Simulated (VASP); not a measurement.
OSZICAR of a VASP run on PtTe2 (1T layered):

File OSZICAR:
```
       N       E                     dE             d eps       ncg     rms          rms(c)
DAV:   1     0.109625359458E+03    0.10963E+03   -0.92575E+03  2408   0.124E+03
DAV:   2    -0.930468731511E+01   -0.11893E+03   -0.11642E+03  3072   0.213E+02
DAV:   3    -0.140244039262E+02   -0.47197E+01   -0.46782E+01  2813   0.453E+01
DAV:   4    -0.140939192551E+02   -0.69515E-01   -0.69677E-01  3375   0.594E+00
DAV:   5    -0.140947558167E+02   -0.83656E-03   -0.84102E-03  3010   0.528E-01    0.121E+01
DAV:   6    -0.138058179644E+02    0.28894E+00   -0.33393E+00  2463   0.167E+01    0.807E+00
DAV:   7    -0.136484963092E+02    0.15732E+00   -0.71034E-01  2456   0.873E+00    0.366E+00
DAV:   8    -0.136277602428E+02    0.20736E-01   -0.76212E-02  2624   0.207E+00    0.957E-01
DAV:   9    -0.136254104326E+02    0.23498E-02   -0.12763E-02  2631   0.110E+00    0.428E-01
DAV:  10    -0.136256134564E+02   -0.20302E-03   -0.15069E-03  2814   0.282E-01    0.764E-02
DAV:  11    -0.136256848418E+02   -0.71385E-04   -0.17418E-04  2890   0.123E-01    0.482E-02
DAV:  12    -0.136256679623E+02    0.16880E-04   -0.15842E-05  2701   0.302E-02    0.311E-02
DAV:  13    -0.136256566168E+02    0.11345E-04   -0.30880E-06  2688   0.112E-02    0.584E-03
DAV:  14    -0.136256476995E+02    0.89173E-05   -0.15807E-06  2778   0.118E-02    0.227E-03
DAV:  15    -0.136256467369E+02    0.96268E-06   -0.14298E-07  1837   0.257E-03    0.113E-03
DAV:  16    -0.136256465821E+02    0.15475E-06   -0.11163E-08  1305   0.837E-04    0.715E-04
DAV:  17    -0.136256466081E+02   -0.25962E-07   -0.14391E-09  1256   0.291E-04
   1 F= -.13625647E+02 E0= -.13625647E+02  d E =0.000000E+00
```

**Question.** Which electronic solver shows in the log?

**Answer.** It is blocked Davidson (ALGO = Normal, or the opening steps of other solvers). The INCAR had ALGO = Normal.

**Question.** Can the final energy be trusted as converged?

**Answer.** Self-consistency was reached. It stopped with EDIFF = 1E-7, NELM = 100 (PW91 GGA, plane waves, VASP's PBE PAW potentials (set 64)).

The compound is PtTe2 in the 1T layered structure. It was relaxed first, which changed the volume by +7 %.
